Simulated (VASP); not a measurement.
# AgF (F-43m) in VASP: a series of runs

The runs below take AgF through single point, with PBEsol, r2SCAN+rVV10.

All numbers are computed with VASP 6.6.1; they aren't measurements. Logs are shortened: lines on timing, memory, paths and dates and some standing lists are left out, and cuts for length are marked.

## Step 1: The cell of the first run

It takes space group F-43m (No. 216, cubic). Conventional cell: a = 5.321 Å, b = 5.321 Å, c = 5.321 Å, α = 90.00°, β = 90.00°, γ = 90.00°. Within 3.0 Å of Ag (site symmetry -43m) lie 4 F at 2.30 Å. Within 3.0 Å of F (site symmetry -43m) lie 4 Ag at 2.30 Å.

## Step 2: Single point, PBEsol

File INCAR:

```
SYSTEM = AgF
PREC = Accurate ; ENCUT = 600
EDIFF = 1E-6 ; ISMEAR = -1
SIGMA = 0.03 ; LREAL = .FALSE.
LASPH = .TRUE. ; NELM = 120
ALGO = Normal ; ISIF = 2
LWAVE = .FALSE. ; LCHARG = .FALSE.
GGA = PS ; NBANDS = 16
GGA_COMPAT = .FALSE.
```

File KPOINTS:

```
regular mesh
0
G
  8 8 8
  0 0 0
```

File POSCAR:

```
AgF
1.0
    0.0000000000      2.6607471537      2.6607471537
    2.6607471537      0.0000000000      2.6607471537
    2.6607471537      2.6607471537      0.0000000000
Ag F
1 1
Direct
    0.0000000000      0.0000000000      0.0000000000
    0.2500000000      0.2500000000      0.2500000000
```

Potentials or basis: VASP PAW PBE potentials, release 64 (Ag, F).

Run with:

```bash
$ cat potpaw_PBE.64/Ag/POTCAR potpaw_PBE.64/F/POTCAR > POTCAR
$ mpirun -np 1 vasp_std > vasp.out
```

OUTCAR:

```text
SYSTEM = AgF
   PREC = Accurate
   ENCUT = 600
   EDIFF = 1E-6
   ISMEAR = -1
   LREAL = .FALSE.
   LASPH = .TRUE.
   NELM = 120
   ISIF = 2
   GGA = PS

 ion  position               nearest neighbor table
   1  0.000  0.000  0.000-   2 2.30   2 2.30   2 2.30   2 2.30
   2  0.250  0.250  0.250-   1 2.30   1 2.30   1 2.30   1 2.30

  LATTYP: Found a face centered cubic cell.
 ALAT       =     5.3214943074

  Lattice vectors:

 A1 = (   0.0000000000,   2.6607471537,   2.6607471537)
 A2 = (   2.6607471537,   0.0000000000,   2.6607471537)
 A3 = (   2.6607471537,   2.6607471537,   0.0000000000)

Analysis of symmetry for initial positions (statically):
=====================================================================
 Subroutine PRICEL returns:
 Original cell was already a primitive cell.

 Routine SETGRP: Setting up the symmetry group for a
 face centered cubic supercell.

 Subroutine GETGRP returns: Found 24 space group operations
 (whereof 24 operations were pure point group operations)
 out of a pool of 48 trial point group operations.

The static configuration has the point symmetry T_d .

Analysis of symmetry for dynamics (positions and initial velocities):
=====================================================================
 Subroutine PRICEL returns:
 Original cell was already a primitive cell.

 Routine SETGRP: Setting up the symmetry group for a
 face centered cubic supercell.

 Subroutine GETGRP returns: Found 24 space group operations
 (whereof 24 operations were pure point group operations)
 out of a pool of 48 trial point group operations.

The dynamic configuration has the point symmetry T_d .

 Subroutine INISYM returns: Found 24 space group operations
 (whereof 24 operations are pure point group operations),
 and found     1 'primitive' translations

----------------------------------------------------------------------------------------

                                     Primitive cell

  volume of cell :      37.6739

  direct lattice vectors                    reciprocal lattice vectors
     0.000000000  2.660747154  2.660747154    -0.187917142  0.187917142  0.187917142
     2.660747154  0.000000000  2.660747154     0.187917142 -0.187917142  0.187917142
     2.660747154  2.660747154  0.000000000     0.187917142  0.187917142 -0.187917142

  length of vectors
     3.762864711  3.762864711  3.762864711     0.325482037  0.325482037  0.325482037

  position of ions in fractional coordinates (direct lattice)
     0.000000000  0.000000000  0.000000000
     0.250000000  0.250000000  0.250000000

  ion indices of the primitive-cell ions
   primitive index   ion index
                 1           1
                 2           2

----------------------------------------------------------------------------------------

 KPOINTS: regular mesh

Automatic generation of k-mesh.
 Grid dimensions read from file:
 generate k-points for:    8    8    8

 Generating k-lattice:

  Cartesian coordinates                     Fractional coordinates (reciprocal lattice)
    -0.023489643  0.023489643  0.023489643     0.125000000  0.000000000  0.000000000
     0.023489643 -0.023489643  0.023489643     0.000000000  0.125000000  0.000000000
     0.023489643  0.023489643 -0.023489643     0.000000000  0.000000000  0.125000000

  Length of vectors
     0.040685255  0.040685255  0.040685255

  Shift w.r.t. Gamma in fractional coordinates (k-lattice)
     0.000000000  0.000000000  0.000000000

 Subroutine IBZKPT returns following result:
 ===========================================

 Found     29 irreducible k-points:

 Following reciprocal coordinates:
            Coordinates               Weight
  0.000000  0.000000  0.000000      1.000000
  0.125000  0.000000  0.000000      8.000000
  0.250000  0.000000  0.000000      8.000000
  0.375000  0.000000  0.000000      8.000000
  0.500000  0.000000  0.000000      4.000000
  0.125000  0.125000  0.000000      6.000000
[... 16 lines left out ...]
  0.500000  0.250000  0.125000     48.000000
 -0.375000  0.250000  0.125000     24.000000
 [... further k-points ...]
   k-points           NKPTS =     29   k-points in BZ     NKDIM =     29   number of bands    NBANDS=     16
   number of dos      NEDOS =    301   number of ions     NIONS =      2
   total plane-waves  NPLWV =  27000
   dimension x,y,z NGX =    30 NGY =   30 NGZ =   30
   dimension x,y,z NGXF=    60 NGYF=   60 NGZF=   60
   ions per type =               1   1
   NGX,Y,Z   is equivalent  to a cutoff of  13.25, 13.25, 13.25 a.u.
   NGXF,Y,Z  is equivalent  to a cutoff of  26.51, 26.51, 26.51 a.u.
 SYSTEM =  AgF
   PREC   = accura    normal or accurate (medium, high low for compatibility)
   ISTART =      0    job   : 0-new  1-cont  2-samecut
   ICHARG =      2    charge: 1-file 2-atom 10-const
   ISPIN  =      1    spin polarized calculation?
   LNONCOLLINEAR =      F non collinear calculations
   LSORBIT =      F    spin-orbit coupling
   LASPH  =      T    aspherical Exc in radial PAW
   ENCUT  =  600.0 eV  44.10 Ry    6.64 a.u.   7.52  7.52  7.52*2*pi/ulx,y,z
   NELM   =    120;   NELMIN=  2; NELMDL= -5     # of ELM steps
   EDIFF  = 0.1E-05   stopping-criterion for ELM
   LREAL  =      F    real-space projection
   EDIFFG = 0.1E-04   stopping-criterion for IOM
   NSW    =      0    number of steps for IOM
   IBRION =     -1    ionic relax: 0-MD 1-quasi-New 2-CG
   NFREE  =      0    steps in history (QN), initial steepest desc. (CG)
   ISIF   =      2    stress and relaxation
   ISYM   =      2    0-nonsym 1-usesym 2-fastsym
   POTIM  = 0.5000    time-step for ionic-motion
   TEBEG  =    0.0;   TEEND  =   0.0 temperature during run
   PSTRESS=    0.0 pullay stress
   NELECT =      18.0000    total number of electrons
   NUPDOWN=      -1.0000    fix difference up-down
   EMIN   =  10.00;   EMAX   =-10.00  energy-range for DOS
   EFERMI =   0.00;   METHOD = LEGACY
   ISMEAR =    -1;   SIGMA  =   0.03  broadening in eV -4-tet -1-fermi 0-gaus
   EFERMI_NEDOS =   21; number of points for ismear=-14 and -15
   IALGO  =     38    algorithm
   IMIX   =      4    mixing-type and parameters
     AMIX     =   0.40;   BMIX     =  1.00
     AMIX_MAG =   1.60;   BMIX_MAG =  1.00
  volume/ion in A,a.u.               =      18.84       127.12
  Fermi-wavevector in a.u.,A,eV,Ry     =   1.279829  2.418527 22.285841  1.637963
  Thomas-Fermi vector in A             =   2.412292
   LORBIT       =      0    0 simple, 1 ext, 2 COOP (PROOUT), +10 PAW based schemes
   GGA     = PS    functional components
   LHFCALC =     F    Hartree Fock is set to
   AEXX    =    0.0000 exact exchange contribution
   IVDW    =     0    specifies the selected vdW correction
   LEPSILON=     F    determine dielectric tensor
   LRPA    =     F    only Hartree local field effects (RPA)
 non-spin polarized calculation
  energy-cutoff  :      600.00
  volume of cell :       37.67
 maximum number of plane-waves:      1283
   NGX = 15   NGY = 15   NGZ = 15

 number of electron      18.0000001 magnetization

 Free energy of the ion-electron system (eV)
  ---------------------------------------------------
  ext. energy  EPLUGINS =         0.00000000
  ---------------------------------------------------
  free energy    TOTEN  =        -6.72730110 eV

  energy without entropy =       -6.72675028  energy(sigma->0) =       -6.72702569

 E-fermi :   1.3455     XC(G=0):  -9.4001

 val. band max:        1.2710637987   @ k =   0.0000   0.0000   0.0000
 cond. band min:       1.7065050078   @ k =   0.1250   0.0000   0.0000
 fundamental gap:      0.4354412091
 Fermi energy:         1.3454619001

 k-point     1 :       0.0000    0.0000    0.0000
  band No.  band energies     occupation
      1     -20.6952      2.00000
      2      -3.2211      2.00000
      3      -3.2211      2.00000
      4      -3.2211      2.00000
      5      -0.1383      2.00000
      6      -0.1383      2.00000
[... 8 lines left out ...]
     15      19.0600      0.00000
     16      19.0600      0.00000

 k-point     2 :       0.1250    0.0000    0.0000
  band No.  band energies     occupation
      1     -20.6855      2.00000
      2      -3.2722      2.00000
      3      -3.1899      2.00000
      4      -3.1899      2.00000
      5      -0.1493      2.00000
      6      -0.1493      2.00000
[... 8 lines left out ...]
     15      18.7901      0.00000
     16      18.7901      0.00000

 k-point     3 :       0.2500    0.0000    0.0000
  band No.  band energies     occupation
      1     -20.6622      2.00000
      2      -3.3232      2.00000
      3      -3.1180      2.00000
      4      -3.1180      2.00000
      5      -0.1468      2.00000
      6      -0.1468      2.00000
[... 8 lines left out ...]
     15      18.5163      0.00000
     16      18.5163      0.00000

 k-point     4 :       0.3750    0.0000    0.0000
  band No.  band energies     occupation
      1     -20.6392      2.00000
      2      -3.2816      2.00000
      3      -3.0523      2.00000
      4      -3.0523      2.00000
      5      -0.0893      2.00000
      6      -0.0893      2.00000
[... 8 lines left out ...]
     15      18.5978      0.00000
     16      18.5978      0.00000
[... 324 lines left out ...]
 k-point    22 :       0.3750    0.2500    0.1250
  band No.  band energies     occupation
      1     -20.6452      2.00000
      2      -3.3683      2.00000
      3      -3.0390      2.00000
      4      -3.0164      2.00000
      5      -0.2859      2.00000
      6      -0.0399      2.00000
[... 8 lines left out ...]
     15      19.3155      0.00000
     16      20.1912      0.00000

 k-point    23 :       0.5000    0.2500    0.1250
  band No.  band energies     occupation
      1     -20.6269      2.00000
      2      -3.2612      2.00000
      3      -3.0300      2.00000
      4      -2.9330      2.00000
      5      -0.2206      2.00000
      6      -0.0685      2.00000
[... 8 lines left out ...]
     15      18.9258      0.00000
     16      20.5608      0.00000

 k-point    24 :      -0.3750    0.2500    0.1250
  band No.  band energies     occupation
      1     -20.6194      2.00000
      2      -3.1694      2.00000
      3      -3.0518      2.00000
      4      -2.8962      2.00000
      5      -0.2396      2.00000
      6      -0.0798      2.00000
[... 8 lines left out ...]
     15      18.7866      0.00000
     16      21.3235      0.00000

 [... further k-points ...]

------------------------ aborting loop because EDIFF is reached ----------------------------------------

  FORCE on cell =-STRESS in cart. coord.  units (eV):
  Direction    XX          YY          ZZ          XY          YZ          ZX
  --------------------------------------------------------------------------------------
  -------------------------------------------------------------------------------------
  Total       -0.0600195     -0.0600195     -0.0600195      0.0000000      0.0000000      0.0000000
  in kB       -2.5524796     -2.5524796     -2.5524796      0.0000000      0.0000000      0.0000000
  external PRESSURE =      -2.5524796 kB  Pullay stress =       0.0000000 kB

 VOLUME and BASIS-vectors are now :
 -----------------------------------------------------------------------------
  energy-cutoff  :      600.00
  volume of cell :       37.67
      direct lattice vectors                 reciprocal lattice vectors
     0.000000000  2.660747154  2.660747154    -0.187917142  0.187917142  0.187917142
     2.660747154  0.000000000  2.660747154     0.187917142 -0.187917142  0.187917142
     2.660747154  2.660747154  0.000000000     0.187917142  0.187917142 -0.187917142

 POSITION                                       TOTAL-FORCE (eV/Angst)
 -----------------------------------------------------------------------------------
      0.00000      0.00000      0.00000         0.000000      0.000000     -0.000000
      1.33037      1.33037      1.33037        -0.000000     -0.000000      0.000000
 -----------------------------------------------------------------------------------
    total drift:                               -0.000000     -0.000000      0.000000

  FREE ENERGIE OF THE ION-ELECTRON SYSTEM (eV)
  ---------------------------------------------------
  free  energy   TOTEN  =        -6.7273011030 eV

  energy  without entropy=       -6.7267502803  energy(sigma->0) =       -6.72702569
```

Run time: 34 s. Hardware: 1 thread of Intel Xeon (Emerald Rapids), shared host; peak memory 0.18 GiB.

What came out:

- Free energy: -6.7273 eV
- Pressure: -0.3 GPa
- Band gap on the k mesh: zero (filled and empty bands touch)

Caveat: the structure was generated, so it needn't be the stable form of AgF; semilocal functionals underestimate gaps, and a narrow one can read as zero; the PAW data sets were made with another functional, which shifts forces and pressure a little.

## Step 3: Single point, r2SCAN+rVV10

This run uses another cell than the first one, of 18.71 Å³/atom.

File POSCAR:

```
AgF
1.0
    0.0000000000      2.6549754383      2.6549754383
    2.6549754383      0.0000000000      2.6549754383
    2.6549754383      2.6549754383      0.0000000000
Ag F
1 1
Direct
    0.0000000000      0.0000000000      0.0000000000
    0.2500000000      0.2500000000      0.2500000000
```

File INCAR.step1:

```
SYSTEM = AgF
ALGO = Normal ; EDIFF = 1E-5
ENCUT = 660 ; GGA = PE
GGA_COMPAT = .FALSE. ; ISMEAR = -1
LASPH = .TRUE. ; LCHARG = .FALSE.
LREAL = .FALSE. ; LWAVE = .TRUE.
NBANDS = 16 ; NELM = 120
PREC = Accurate ; SIGMA = 0.03
```

File INCAR.step2:

```
SYSTEM = AgF
ALGO = Normal ; BPARAM = 11.95
CPARAM = 0.0093 ; EDIFF = 1E-6
ENCUT = 660 ; GGA_COMPAT = .FALSE.
ISIF = 2 ; ISMEAR = -1
ISTART = 1 ; IVDW_NL = 2
LASPH = .TRUE. ; LCHARG = .TRUE.
LELF = .TRUE. ; LMIXTAU = .TRUE.
LREAL = .FALSE. ; LUSE_VDW = .TRUE.
LVHAR = .TRUE. ; LWAVE = .FALSE.
METAGGA = R2SCAN ; NBANDS = 16
NELM = 120 ; PREC = Accurate
SIGMA = 0.03
```

File KPOINTS:

```
k-points
0
G
  8 8 8
  0 0 0
```

Potentials or basis: VASP PAW PBE potentials, release 64 (Ag, F).

Run with:

```bash
$ cat potpaw_PBE.64/Ag/POTCAR potpaw_PBE.64/F/POTCAR > POTCAR
$ cp INCAR.step1 INCAR
$ mpirun -np 1 vasp_std > vasp.out
$ cp INCAR.step2 INCAR
$ mpirun -np 1 vasp_std > vasp.out
```

OUTCAR:

```text
SYSTEM = AgF
   BPARAM = 11.95
   EDIFF = 1E-6
   ENCUT = 660
   ISIF = 2
   ISMEAR = -1
   ISTART = 1
   IVDW_NL = 2
   LASPH = .TRUE.
   LREAL = .FALSE.
   METAGGA = R2SCAN
   NELM = 120
   PREC = Accurate

 ion  position               nearest neighbor table
   1  0.000  0.000  0.000-   2 2.30   2 2.30   2 2.30   2 2.30
   2  0.250  0.250  0.250-   1 2.30   1 2.30   1 2.30   1 2.30

  LATTYP: Found a face centered cubic cell.
 ALAT       =     5.3099508766

  Lattice vectors:

 A1 = (   0.0000000000,   2.6549754383,   2.6549754383)
[... 626 lines left out ...]
      3      -3.3390      2.00000
      4      -3.2001      2.00000
      5      -0.3920      2.00000
      6      -0.2310      2.00000
[... 8 lines left out ...]
     15      19.2550      0.00000
     16      21.8862      0.00000

 [... further k-points ...]
[... 5 lines left out ...]
  --------------------------------------------------------------------------------------
  -------------------------------------------------------------------------------------
  Total        0.0011162      0.0011162      0.0011162      0.0000000     -0.0000000      0.0000000
  in kB        0.0477783      0.0477783      0.0477783      0.0000000     -0.0000000      0.0000000
  external PRESSURE =       0.0477783 kB  Pullay stress =       0.0000000 kB

 VOLUME and BASIS-vectors are now :
 -----------------------------------------------------------------------------
  energy-cutoff  :      660.00
  volume of cell :       37.43
      direct lattice vectors                 reciprocal lattice vectors
     0.000000000  2.654975438  2.654975438    -0.188325659  0.188325659  0.188325659
     2.654975438  0.000000000  2.654975438     0.188325659 -0.188325659  0.188325659
     2.654975438  2.654975438  0.000000000     0.188325659  0.188325659 -0.188325659

 POSITION                                       TOTAL-FORCE (eV/Angst)
 -----------------------------------------------------------------------------------
      0.00000      0.00000      0.00000         0.000000      0.000000      0.000000
      1.32749      1.32749      1.32749        -0.000000     -0.000000     -0.000000
 -----------------------------------------------------------------------------------
    total drift:                               -0.000000     -0.000000     -0.000000

  FREE ENERGIE OF THE ION-ELECTRON SYSTEM (eV)
  ---------------------------------------------------
  free  energy   TOTEN  =       -25.7652488575 eV

  energy  without entropy=      -25.7651123469  energy(sigma->0) =      -25.76518060
```

OUTCAR.step1:

```text
SYSTEM = AgF
   EDIFF = 1E-5
   ENCUT = 660
   GGA = PE
   ISMEAR = -1
   LASPH = .TRUE.
   LREAL = .FALSE.
[... 675 lines left out ...]
      0.00000      0.00000      0.00000        -0.000000     -0.000000     -0.000000
      1.32749      1.32749      1.32749         0.000000      0.000000      0.000000
 -----------------------------------------------------------------------------------
    total drift:                               -0.000000     -0.000000      0.000000

  FREE ENERGIE OF THE ION-ELECTRON SYSTEM (eV)
  ---------------------------------------------------
  free  energy   TOTEN  =        -6.2626951019 eV

  energy  without entropy=       -6.2621436329  energy(sigma->0) =       -6.26241937
```

Wall time 2.9 min (1 thread of Intel Xeon 8481C, shared host); peak memory 0.33 GiB.

What came out:

| Property | Result |
| --- | --- |
| Free energy | -25.7652 eV |
| Pressure | 0.0 GPa |
| Band gap on the k mesh | 0.20 eV |

Caveat: the structure was generated, so it needn't be the stable form of AgF; semilocal functionals underestimate gaps, and a narrow one can read as zero; the PAW data sets were made with another functional, which shifts forces and pressure a little.

The gap in the log of VASP goes by the Fermi energy; the results here count the filled bands.